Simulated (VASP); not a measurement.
Method: AM05 GGA, VASP's PBE PAW potentials (set 64) (plane waves; VASP).

VASP input:

POSCAR:
```
HgS
1.0
  0.0000000000   2.8928993097   2.8928993097
  2.8928993097   0.0000000000   2.8928993097
  2.8928993097   2.8928993097   0.0000000000
Hg S
1 1
Cart
  0.0000000000   0.0000000000   0.0000000000
  1.4464496549   1.4464496549   1.4464496549
```

File KPOINTS:
```
Regular mesh
0
G
 11 11 11
```

### INCAR
```
ALGO  =  Normal
EDIFF  =  1E-7
ENCUT  =  520
GGA  =  AM
ISIF  =  2
ISMEAR  =  1
LASPH  =  T
LCHARG  =  F
LMAXMIX  =  6
LREAL  =  F
LWAVE  =  F
NELM  =  100
PREC  =  Accurate
SIGMA  =  0.1
SYSTEM  =  HgS
```

POTCAR, in this order: Hg S (PBE.64 set). Program: vasp_std.

Question: What will the output report for the number of irreducible k-points (NKPTS), largest plane-wave count, number of space-group operations, FFT grid (NGX, NGY, NGZ)?

Answer: 
The number of irreducible k-points (NKPTS) is 56 and the largest plane-wave count is 1321. The number of space-group operations comes out as 24. The FFT grid (NGX, NGY, NGZ) comes out as 30 × 30 × 30.

The compound is HgS in the zinc blende structure, metacinnabar; cinnabar is the stable form. This cell is one point of a volume scan, at 0.94 of the reference volume.
